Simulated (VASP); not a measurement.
All values below come from r2SCAN meta-GGA, VASP's PBE PAW potentials (set 64) (plane waves; VASP).

VASP ran on this input.

### POSCAR
```
Be2C
1.0
  0.0000000000   2.1548231991   2.1548231991
  2.1548231991   0.0000000000   2.1548231991
  2.1548231991   2.1548231991   0.0000000000
Be C
2 1
Cartesian
  1.0774115995   1.0774115995   1.0774115995
  3.2322347986   3.2322347986   3.2322347986
  4.3096463982   4.3096463982   4.3096463982
```

### INCAR
```
ALGO = Normal
EDIFF = 1E-6
EDIFFG = -0.02
ENCUT = 520
IBRION = 2
ISIF = 3
ISMEAR = 0
LASPH = .True.
LCHARG = .False.
LMIXTAU = .True.
LREAL = .False.
LWAVE = .False.
METAGGA = R2SCAN
NELM = 100
NSW = 60
PREC = Accurate
SIGMA = 0.05
SYSTEM = Be2C
```

File KPOINTS:
```
Automatic mesh
0
Gamma
8 8 8
0 0 0
```

POTCAR, in this order: Be C (PBE.64 set). Program: vasp_std.

**Question.** What does the run give for the energy per atom (σ→0), volume per atom, band gap (on the k-mesh)?

**Answer.** 
```
Item                                   Value
------------------------  ------------------
energy per atom (σ→0)     -626.2 kJ/mol-atom
band gap (on the k-mesh)             1.52 eV
volume per atom                 6.76 Å³/atom
```

**OSZICAR**
```
...
DAV:   3    -0.194707121933E+02    0.77063E-05   -0.26030E-05   480   0.522E-02    0.607E-03
DAV:   4    -0.194707261673E+02   -0.13974E-04   -0.11495E-05   496   0.254E-02    0.276E-03
DAV:   5    -0.194707141923E+02    0.11975E-04   -0.34939E-06   344   0.129E-02    0.696E-04
DAV:   6    -0.194707207815E+02   -0.65892E-05   -0.18932E-07   232   0.605E-03    0.292E-04
DAV:   7    -0.194707178556E+02    0.29258E-05   -0.54594E-08   232   0.272E-03    0.137E-04
DAV:   8    -0.194707193219E+02   -0.14662E-05   -0.14042E-08   232   0.896E-04    0.131E-04
DAV:   9    -0.194707190137E+02    0.30815E-06   -0.51537E-09   232   0.628E-04
   3 F= -.19470719E+02 E0= -.19470719E+02  d E =-.214578E-02
```

The compound is Be2C in the antifluorite structure. This run relaxes it. Symmetry was kept, so distortions that lower it aren't found. The start is the result of an earlier pass.
